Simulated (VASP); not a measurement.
Crystal: Hg3BRu.

```
B Hg Ru
1.0
     4.76829    0.00000    0.00000
     0.00000    4.76829    0.00000
     0.00000    0.00000    4.76829
B Hg Ru
1 3 1
Direct
  0.50000 0.50000 0.50000
  0.50000 0.00000 0.00000
  0.00000 0.50000 0.00000
  0.00000 0.00000 0.50000
  0.00000 0.00000 0.00000
```

The cell was built by a generator and needn't be a form met in nature.

The cell isn't the ideal one: species swapped into the Lu3AlC type (Pm-3m, No. 221).

| Item | Value |
| --- | --- |
| Program | VASP 6.6.1 |
| Task | relaxation of cell and atoms |
| Functional | PBE |
| Potentials or basis | VASP PAW PBE potentials, release 64 (B, Hg, Ru_pv) |
| Cutoff | 600 eV |
| k mesh | 4 × 4 × 4 |
| Occupations | gaussian, width 0.1 eV |
| Spin | no spin polarisation |

At the start: pressure 25.1 GPa; volume 21.68 Å³/atom.

Where does the relaxation end?

Over 3 steps the energy falls by 404.6 meV/atom and the volume is 28.46 Å³/atom (+31.3 %); space group Pm-3m (No. 221, to 0.05 Å).

The path:
```csv
step,energy change (eV),largest force (eV/Å),pressure (GPa),volume (Å³)
1,0.0000,0.0000,25.07,108.41
2,-1.5135,0.0000,-4.76,170.83
3,-2.0231,0.0000,-0.20,142.31
```

Final structure:
```
B Hg Ru
1.0
     5.22088    0.00000    0.00000
     0.00000    5.22088    0.00000
     0.00000    0.00000    5.22088
B Hg Ru
1 3 1
Cartesian
  2.6104 2.6104 2.6104
  2.6104 0.0000 0.0000
  0.0000 2.6104 0.0000
  0.0000 0.0000 2.6104
  0.0000 0.0000 0.0000
```

Caveat: the volume moved by over 15 % at a fixed basis, so the end points are rough.

The PBE cell relaxation behind this (5 atoms in its input) took 3.9 min (wall time) on one MPI rank of Intel Xeon Platinum 8375C (Ice Lake). The command was `mpirun -np 1 vasp_std > vasp.out`. The host was shared, so the time is rough.
